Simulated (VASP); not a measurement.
# How U changes FeNi

Aim: follow the moments and the gap of FeNi as U grows. The start is a computed cell from the Materials Project.

Method: PBEsol, spin-polarised from a ferromagnetic start; plane waves and PAW (Ni, Fe), in the first sound run; inputs show where later runs differ, in VASP 6.6.1.

## (1) The structure

The structure is trigonal, space group R-3m (No. 166). Conventional cell: a = 2.516 Å, b = 2.516 Å, c = 12.395 Å, α = 90.00°, β = 90.00°, γ = 120.00°. Nearest to Ni lie 6 Ni at 2.52 Å and 6 Fe at 2.53 Å. Nearest to Fe lie 6 Fe at 2.52 Å and 6 Ni at 2.53 Å. Farther neighbours are not listed.

Structure file:

```cif
data_structure
_symmetry_space_group_name_H-M 'P 1'
_symmetry_Int_Tables_number 1
_cell_length_a 4.3795
_cell_length_b 4.3795
_cell_length_c 4.3795
_cell_angle_alpha 33.384
_cell_angle_beta 33.384
_cell_angle_gamma 33.384
_cell_volume 22.65
loop_
_atom_site_label
_atom_site_type_symbol
_atom_site_fract_x
_atom_site_fract_y
_atom_site_fract_z
_atom_site_occupancy
Ni1 Ni 0.50000 0.50000 0.50000 1
Fe2 Fe 0.00000 0.00000 0.00000 1
```

## (2) Series over U, start order fm, U 0

U penalises partly filled orbitals; repeating the run over U shows how far moments and gap depend on it.

Input file INCAR:

```
SYSTEM = FeNi
PREC = Accurate
ENCUT = 350
EDIFF = 1E-06
NELM = 150
ISMEAR = 1
SIGMA = 0.05
LREAL = .FALSE.
ALGO = Normal
GGA = PS
NBANDS = 18
ISPIN = 2
MAGMOM = 1 3
LASPH = .TRUE.
LMAXMIX = 4
LORBIT = 11
LWAVE = .FALSE.
LCHARG = .FALSE.
KPAR = 2
AMIX = 0.2
BMIX = 1E-04
AMIX_MAG = 0.8
BMIX_MAG = 1E-04
NEDOS = 1200
```

Input file POSCAR:

```
FeNi
1.0
    1.2579322376      0.7262675160      4.1316480627
   -1.2579322376      0.7262675160      4.1316480627
    0.0000000000     -1.4525350320      4.1316480627
Ni Fe
1 1
Direct
    0.5000000000      0.5000000000      0.5000000000
    0.0000000000      0.0000000000      0.0000000000
```

Input file KPOINTS:

```
Automatic mesh
0
Gamma
8 8 8
0 0 0
```

Potentials, in the order of the species: Ni and Fe (PBE family, release 64).

Started as:

```sh
$ mpirun -np 2 vasp_std
```

What it wrote:

```text
[banner, memory and clock lines left out]
running    2 mpi-ranks, on    1 nodes
 distrk:  each k-point on    1 cores,    2 groups
 distr:  one band on    1 cores,    1 groups

 POSCAR found type information on POSCAR NiFe
 POSCAR found :  2 types and       2 ions
|                                                                             |
|               ----> ADVICE to this user running VASP <----                  |
|                                                                             |
|     You enforced a specific xc type in the INCAR file but a different       |
|     [... a line on the potential file left out ...]
|     I HOPE YOU KNOW WHAT YOU ARE DOING!                                     |
|                                                                             |

 LDA part: xc-table for (Slater+PW92), standard interpolation
 POSCAR, INCAR and KPOINTS ok, starting setup
 FFT: planning ... GRIDC
 FFT: planning ... GRID_SOFT
 FFT: planning ... GRID
 WAVECAR not read
 entering main loop
       N       E                     dE             d eps       ncg     rms          rms(c)
DAV:   1     0.641471590316E+02    0.64147E+02   -0.66848E+03  5088   0.102E+03
DAV:   2    -0.149192821184E+02   -0.79066E+02   -0.71653E+02  4700   0.197E+02
DAV:   3    -0.173693113262E+02   -0.24500E+01   -0.23768E+01  5306   0.445E+01
DAV:   4    -0.173929992326E+02   -0.23688E-01   -0.23679E-01  5544   0.394E+00
DAV:   5    -0.173935481768E+02   -0.54894E-03   -0.54892E-03  5300   0.563E-01    0.159E+01
DAV:   6    -0.154518720352E+02    0.19417E+01   -0.46090E+00  5022   0.423E+01    0.101E+01
DAV:   7    -0.164527781054E+02   -0.10009E+01   -0.54344E+00  6308   0.532E+01    0.198E+01
DAV:   8    -0.149875671294E+02    0.14652E+01   -0.43440E+00  6564   0.381E+01    0.523E+00
DAV:   9    -0.149995434831E+02   -0.11976E-01   -0.78269E-02  6164   0.435E+00    0.436E+00
DAV:  10    -0.150097920176E+02   -0.10249E-01   -0.59393E-02  6748   0.478E+00    0.291E+00
DAV:  11    -0.150056091349E+02    0.41829E-02   -0.31246E-02  6214   0.411E+00    0.179E+00
DAV:  12    -0.150145327874E+02   -0.89237E-02   -0.17821E-02  7332   0.244E+00    0.152E+00
DAV:  13    -0.150116474211E+02    0.28854E-02   -0.12724E-02  5990   0.283E+00    0.211E-01
DAV:  14    -0.150115749757E+02    0.72445E-04   -0.47560E-04  6458   0.316E-01    0.154E-01
DAV:  15    -0.150116335235E+02   -0.58548E-04   -0.65600E-05  6772   0.830E-02    0.823E-02
DAV:  16    -0.150116529251E+02   -0.19402E-04   -0.11589E-05  5890   0.671E-02    0.186E-02
DAV:  17    -0.150116532034E+02   -0.27838E-06   -0.19984E-06  3180   0.227E-02
   1 F= -.15011653E+02 E0= -.15011686E+02  d E =0.970408E-04  mag=     3.2707
```

It took 45 s on 2 MPI ranks of AMD EPYC 7R43, shared host; peak memory 0.3 GiB; 80 s of CPU time.

Lines that name or quote the potential files are left out of all logs, and their timing lines are given in words.

Parts of OUTCAR (step 2):

```text
ion  position               nearest neighbor table
   1  0.500  0.500  0.500-   2 2.53   2 2.53   2 2.53   2 2.53   2 2.53   2 2.53
   2  0.000  0.000  0.000-   1 2.53   1 2.53   1 2.53   1 2.53   1 2.53   1 2.53

  LATTYP: Found a trigonal (rhomboedric) cell.
 ALAT       =     4.3795403564
 COS(alpha) =     0.8349986777

 Subroutine GETGRP returns: Found 12 space group operations
 (whereof 12 operations were pure point group operations)

The static configuration has the point symmetry D_3d.

 Found     65 irreducible k-points:

   k-points           NKPTS =     65   k-points in BZ     NKDIM =     65   number of bands    NBANDS=     18

   dimension x,y,z NGX =    28 NGY =   28 NGZ =   28
   dimension x,y,z NGXF=    56 NGYF=   56 NGZF=   56

   ENCUT  =  350.0 eV  25.72 Ry    5.07 a.u.   6.68  6.68  6.68*2*pi/ulx,y,z

   NELECT =      18.0000    total number of electrons

 k-points in reciprocal lattice and weights: Automatic mesh
   0.00000000  0.00000000  0.00000000       0.002
   0.12500000 -0.00000000  0.00000000       0.012
   0.25000000 -0.00000000  0.00000000       0.012
   0.37500000  0.00000000  0.00000000       0.012
   0.50000000 -0.00000000  0.00000000       0.006
   0.12500000  0.12500000  0.00000000       0.012
   0.25000000  0.12500000  0.00000000       0.023
   0.37500000  0.12500000  0.00000000       0.023
   0.50000000  0.12500000  0.00000000       0.023
[...]
-0.37500000  0.50000000  0.37500000       0.012
   0.50000000  0.50000000  0.50000000       0.002

 average (electrostatic) potential at core
       1 -83.7752       2 -41.6664

 E-fermi :   7.2830

 spin component 1
 k-point     1 :       0.0000    0.0000    0.0000
  band No.  band energies     occupation
    ...
      8       5.9144      1.00000
      9       5.9144      1.00000
     10       6.7068      1.00000
     11       6.7068      1.00000
     12       6.9134      1.00000
     13      13.0870      0.00000
     14      28.6050      0.00000
     15      30.0477      0.00000
     16      31.4747      0.00000
     17      31.4747      0.00000
    ...

 k-point     2 :       0.1250   -0.0000    0.0000
  band No.  band energies     occupation
    ...
      7       5.0143      1.00000
      8       5.3559      1.00000
      9       5.7703      1.00000
     10       5.9653      1.00000
     11       6.6297      1.00000
     12       8.7800      0.00000
     13      13.3116      0.00000
     14      25.5947      0.00000
     15      28.4530      0.00000
     16      29.2690      0.00000
    ...

 k-point     3 :       0.2500   -0.0000    0.0000
  band No.  band energies     occupation
    ...
      7       5.2728      1.00000
      8       5.5591      1.00000
      9       5.7421      1.00000
     10       6.2066      1.00000
     11       6.4793      1.00000
     12      10.8108      0.00000
     13      14.2840      0.00000
     14      20.1060      0.00000
     15      23.9278      0.00000
     16      26.8424      0.00000
    ...

 k-point     4 :       0.3750    0.0000    0.0000
  band No.  band energies     occupation
    ...
      7       5.4641      1.00000
      8       5.8252      1.00000
      9       6.4835      1.00000
     10       6.7612      1.00000
     11       6.8928      1.00000
     12      12.5118      0.00000
     13      14.0351      0.00000
     14      18.0611      0.00000
     15      19.4856      0.00000
     16      25.3184      0.00000
    ...

 k-point     5 :       0.5000   -0.0000    0.0000
  band No.  band energies     occupation
    ...
      6       4.8783      1.00000
      7       5.6136      1.00000
      8       5.6919      1.00000
      9       6.6638      1.00000
     10       7.0254      1.00000
     11       9.4235      0.00000
     12       9.8286      0.00000
     13      15.4478      0.00000
     14      16.0175      0.00000
     15      21.3596      0.00000
    ...

 k-point     6 :       0.1250    0.1250    0.0000
  band No.  band energies     occupation
    ...
      7       5.0386      1.00000
      8       5.2644      1.00000
      9       5.8686      1.00000
     10       5.8777      1.00000
     11       6.7226      1.00000
     12       8.5215      0.00000
     13      13.6510      0.00000
     14      26.1642      0.00000
     15      27.5403      0.00000
     16      28.5173      0.00000
    ...

  Total       -1.2259582     -1.2259582     -1.4182362      0.0000000     -0.0000000     -0.0000000
  in kB      -86.7276930    -86.7276930   -100.3299748      0.0000000     -0.0000000     -0.0000000
  external PRESSURE =     -91.2617870 kB  Pullay stress =       0.0000000 kB

  energy-cutoff  :      350.00
  volume of cell :       22.65
      direct lattice vectors                 reciprocal lattice vectors
     1.257932238  0.726267516  4.131648063     0.397477690  0.229483851  0.080678056
    -1.257932238  0.726267516  4.131648063    -0.397477690  0.229483851  0.080678056
     0.000000000 -1.452535032  4.131648063     0.000000000 -0.458967703  0.080678056

 POSITION                                       TOTAL-FORCE (eV/Angst)
 -----------------------------------------------------------------------------------
      0.00000      0.00000      6.19747         0.000000     -0.000000     -0.000000
      0.00000      0.00000      0.00000        -0.000000      0.000000      0.000000
 -----------------------------------------------------------------------------------
    total drift:                                0.000000     -0.000000      0.000000

  FREE ENERGIE OF THE ION-ELECTRON SYSTEM (eV)
  ---------------------------------------------------
  free  energy   TOTEN  =       -15.0116532034 eV

  energy  without entropy=      -15.0117502442  energy(sigma->0) =      -15.01168555

 total charge
# of ion       s       p       d       tot
------------------------------------------
    1        0.505   0.513   8.295   9.312
    2        0.484   0.511   6.198   7.194
--------------------------------------------------
tot          0.989   1.023  14.493  16.506

 magnetization (x)
# of ion       s       p       d       tot
------------------------------------------
    1       -0.017  -0.043   0.739   0.679
    2       -0.005  -0.014   2.598   2.578
--------------------------------------------------
tot         -0.022  -0.058   3.337   3.256

[... 6 further parts left out ...]
```

The magnetic state follows from one typed start and may not be the lowest. The k-mesh is coarse for a metal. The PAW data sets were made with PBE, which is usual practice but a small mismatch for other functionals.

This step gave:

```yaml
electronic_cycles: 17
electrons: 18
free_energy_toten: -15.01 eV
fermi_energy: 7.283 eV
moment_of_the_cell_from_the_last_line_of_the_log: 3.271 μB
labelled_metallic_from_the_levels_on_this_mesh: yes
```

Spin moment in the PAW sphere by atom:

```tsv
atom	spin moment in the PAW sphere (μB)
Ni1	0.68
Fe2	2.58
```

Energy at zero smearing: -15.01169 eV.

## (3) Series over U, start order AFM, U 0

This step: PBEsol, spin-polarised from a ferrimagnetic start; plane waves and PAW (Ni, Fe) (VASP 6.6.1).

Changes to INCAR since step 2:

```diff
@@ -12,3 +12,3 @@
 ISPIN = 2
-MAGMOM = 1 3
+MAGMOM = 1 -3
 LASPH = .TRUE.
```

POSCAR is that of step 2.

KPOINTS is that of step 2.

Started as:

```sh
$ mpirun -np 2 vasp_std
```

What it wrote:

```text
[banner, memory and clock lines left out]
running    2 mpi-ranks, on    1 nodes
 distrk:  each k-point on    1 cores,    2 groups
 distr:  one band on    1 cores,    1 groups

 POSCAR found type information on POSCAR NiFe
 POSCAR found :  2 types and       2 ions
 [... a notice as in an earlier step ...]

 LDA part: xc-table for (Slater+PW92), standard interpolation
 POSCAR, INCAR and KPOINTS ok, starting setup
 FFT: planning ... GRIDC
 FFT: planning ... GRID_SOFT
 FFT: planning ... GRID
 WAVECAR not read
 entering main loop
       N       E                     dE             d eps       ncg     rms          rms(c)
DAV:   1     0.638894639268E+02    0.63889E+02   -0.65490E+03  5080   0.102E+03
DAV:   2    -0.149497943641E+02   -0.78839E+02   -0.71563E+02  4698   0.197E+02
DAV:   3    -0.173062335560E+02   -0.23564E+01   -0.22810E+01  5302   0.436E+01
DAV:   4    -0.173296200200E+02   -0.23386E-01   -0.23374E-01  5562   0.388E+00
DAV:   5    -0.173301683090E+02   -0.54829E-03   -0.54826E-03  5324   0.567E-01    0.162E+01
DAV:   6    -0.152006243812E+02    0.21295E+01   -0.46272E+00  5132   0.412E+01    0.105E+01
DAV:   7    -0.168050734592E+02   -0.16044E+01   -0.96626E+00  6426   0.562E+01    0.222E+01
DAV:   8    -0.148457862902E+02    0.19593E+01   -0.36100E+00  6354   0.392E+01    0.554E+00
DAV:   9    -0.149169449293E+02   -0.71159E-01   -0.12028E-01  6078   0.513E+00    0.494E+00
DAV:  10    -0.149776161682E+02   -0.60671E-01   -0.11345E-02  6124   0.171E+00    0.422E+00
DAV:  11    -0.149479917217E+02    0.29624E-01   -0.10783E-01  6330   0.766E+00    0.401E+00
DAV:  12    -0.150126842861E+02   -0.64693E-01   -0.36208E-02  6348   0.516E+00    0.160E+00
DAV:  13    -0.149964433764E+02    0.16241E-01   -0.21178E-02  7106   0.353E+00    0.278E+00
DAV:  14    -0.150100941856E+02   -0.13651E-01   -0.13189E-02  6236   0.292E+00    0.790E-01
DAV:  15    -0.150113096377E+02   -0.12155E-02   -0.26572E-03  7392   0.106E+00    0.278E-01
DAV:  16    -0.150116613459E+02   -0.35171E-03   -0.23779E-04  6408   0.197E-01    0.141E-01
DAV:  17    -0.150116318194E+02    0.29527E-04   -0.18496E-04  6442   0.316E-01    0.869E-02
DAV:  18    -0.150116468515E+02   -0.15032E-04   -0.23576E-05  6278   0.931E-02    0.551E-02
DAV:  19    -0.150116534160E+02   -0.65646E-05   -0.13778E-05  6476   0.858E-02    0.928E-03
DAV:  20    -0.150116536088E+02   -0.19276E-06   -0.21975E-06  3482   0.187E-02
   1 F= -.15011654E+02 E0= -.15011685E+02  d E =0.954878E-04  mag=    -3.2702
```

Wall time 51 s (2 MPI ranks); peak memory 0.29 GiB; 90 s of CPU time.

OUTCAR, selected parts (step 3):

```text
The static configuration has the point symmetry D_3d.

 Found     65 irreducible k-points:

   NELECT =      18.0000    total number of electrons

 E-fermi :   7.2834

 spin component 1
 k-point     1 :       0.0000    0.0000    0.0000
  band No.  band energies     occupation
    ...
      4       5.7611      1.00000
      5       6.3117      1.00000
      6       6.3604      1.00000
      7       6.3604      1.00000
      8       7.0528      1.00000
      9       7.7684     -0.00000
     10       7.7684     -0.00000
     11       9.1100      0.00000
     12       9.1100      0.00000
     13      14.2523      0.00000
    ...

 k-point     2 :       0.1250   -0.0000    0.0000
  band No.  band energies     occupation
    ...
      4       5.7404      1.00000
      5       5.9714      1.00000
      6       6.4003      1.00000
      7       6.4322      1.00000
      8       6.8469      1.00000
      9       7.6686     -0.00000
     10       7.9838     -0.00000
     11       9.0121      0.00000
     12      10.1070      0.00000
     13      14.4059      0.00000
    ...

 k-point     3 :       0.2500   -0.0000    0.0000
  band No.  band energies     occupation
    ...
      4       5.3195      1.00000
      5       6.0991      1.00000
      6       6.3762      1.00000
      7       6.5796      1.00000
      8       6.8209      1.00000
      9       7.5619     -0.00000
     10       8.6161      0.00000
     11       8.7648      0.00000
     12      11.8800      0.00000
     13      15.1701      0.00000
    ...

 k-point     4 :       0.3750    0.0000    0.0000
  band No.  band energies     occupation
    ...
      4       5.3654      1.00000
      5       5.7055      1.00000
      6       6.3961      1.00000
      7       6.5832      1.00000
      8       7.1908      1.01251
      9       8.4707      0.00000
     10       8.5146      0.00000
     11       9.3927      0.00000
     12      13.3765      0.00000
     13      14.7720      0.00000
    ...

  Total       -1.2219538     -1.2219538     -1.4104893      0.0000000      0.0000000      0.0000000
  in kB      -86.4444161    -86.4444161    -99.7819365      0.0000000      0.0000000      0.0000000
  external PRESSURE =     -90.8902563 kB  Pullay stress =       0.0000000 kB

 POSITION                                       TOTAL-FORCE (eV/Angst)
 -----------------------------------------------------------------------------------
      0.00000      0.00000      6.19747         0.000000      0.000000      0.000000
      0.00000      0.00000      0.00000         0.000000     -0.000000     -0.000000
 -----------------------------------------------------------------------------------
    total drift:                                0.000000     -0.000000      0.000000

  FREE ENERGIE OF THE ION-ELECTRON SYSTEM (eV)
  ---------------------------------------------------
  free  energy   TOTEN  =       -15.0116536088 eV

  energy  without entropy=      -15.0117490966  energy(sigma->0) =      -15.01168544

 magnetization (x)
# of ion       s       p       d       tot
------------------------------------------
    1        0.017   0.044  -0.739  -0.679
    2        0.006   0.014  -2.598  -2.578
--------------------------------------------------
tot          0.022   0.058  -3.337  -3.257

[... 9 parts as in an earlier step ...]

[... 9 further parts left out ...]
```

Numbers from this step:

* electronic cycles: 20
* moment of the cell, from the last line of the log: -3.270 μB

Spin moment in the PAW sphere by atom:

```tsv
atom	spin moment in the PAW sphere (μB)
Ni1	-0.68
Fe2	-2.58
```

Energy at zero smearing: -15.01169 eV.

The run ends at a pressure of -9.09 GPa.

## (4) Series over U, start order fm, U 2

This step: PBEsol, DFT+U (Fe d 2 eV, Ni d 2 eV), spin-polarised from a ferromagnetic start; plane waves and PAW (Ni, Fe) (VASP 6.6.1).

Changes to INCAR since step 3:

```diff
@@ -12,3 +12,9 @@
 ISPIN = 2
-MAGMOM = 1 -3
+MAGMOM = 1 3
+LDAU = .TRUE.
+LDAUTYPE = 2
+LDAUL = 2 2
+LDAUU = 2 2
+LDAUJ = 0 0
+LDAUPRINT = 1
 LASPH = .TRUE.
```

POSCAR is that of step 3.

KPOINTS is that of step 3.

Started as:

```sh
$ mpirun -np 2 vasp_std
```

What it wrote:

```text
[... set-up lines as in an earlier step ...]
 entering main loop
       N       E                     dE             d eps       ncg     rms          rms(c)
DAV:   1     0.680922872467E+02    0.68092E+02   -0.67218E+03  5080   0.103E+03
DAV:   2    -0.112901000195E+02   -0.79382E+02   -0.72210E+02  4698   0.196E+02
DAV:   3    -0.139791108754E+02   -0.26890E+01   -0.26326E+01  5288   0.468E+01
DAV:   4    -0.140040364592E+02   -0.24926E-01   -0.24916E-01  5494   0.406E+00
[...]
DAV:  15    -0.121572410964E+02   -0.52874E-05   -0.63086E-06  5010   0.441E-02    0.147E-02
DAV:  16    -0.121572442111E+02   -0.31146E-05   -0.30717E-06  3902   0.352E-02    0.571E-03
DAV:  17    -0.121572446392E+02   -0.42811E-06   -0.80214E-07  2534   0.108E-02
   1 F= -.12157245E+02 E0= -.12157212E+02  d E =-.964696E-04  mag=     3.4763
```

Elapsed: 42 s, on 2 MPI ranks; peak memory 0.3 GiB.

From OUTCAR (step 4):

```text
  Total       -1.0131113     -1.0131113     -1.1887807      0.0000000      0.0000000      0.0000000
  in kB      -71.6703123    -71.6703123    -84.0976539      0.0000000      0.0000000      0.0000000
  external PRESSURE =     -75.8127595 kB  Pullay stress =       0.0000000 kB

  FREE ENERGIE OF THE ION-ELECTRON SYSTEM (eV)
  ---------------------------------------------------
  free  energy   TOTEN  =       -12.1572446392 eV

  energy  without entropy=      -12.1571481696  energy(sigma->0) =      -12.15721248

 magnetization (x)
# of ion       s       p       d       tot
------------------------------------------
    1       -0.022  -0.058   0.685   0.604
    2       -0.009  -0.033   2.949   2.906
--------------------------------------------------
tot         -0.031  -0.092   3.633   3.511

[... 3 parts as in an earlier step ...]

[... 1 further part left out ...]
[key lines of the parts left out:]
E-fermi :   7.3772
```

A U on the itinerant d states of such a compound is hard to justify; it moves the bands at the Fermi level and favours large moments.

Spin moment in the PAW sphere by atom:

```tsv
atom	spin moment in the PAW sphere (μB)
Ni1	0.60
Fe2	2.91
```

Energy at zero smearing: -12.15721 eV.

(Part 1 of 3 ends here.)

[Lines on the potential files, build, host, timing and source positions are cut from VASP's logs without a mark.]

[Logs are printed without paths, hosts, clocks, repeated set-up lines and the standing remarks that a program may print on its own settings, such as how far it seeks lower states.]

[Hosts, paths, dates, database ids (printed as entryN), source tags and the programs' standing remarks are cut or masked in the printed files.]

[In band tables of VASP the shares of atoms and orbitals are scaled to a sum of 1 inside the atoms' spheres.]

[Runs that stopped without an error message from VASP are left out.]
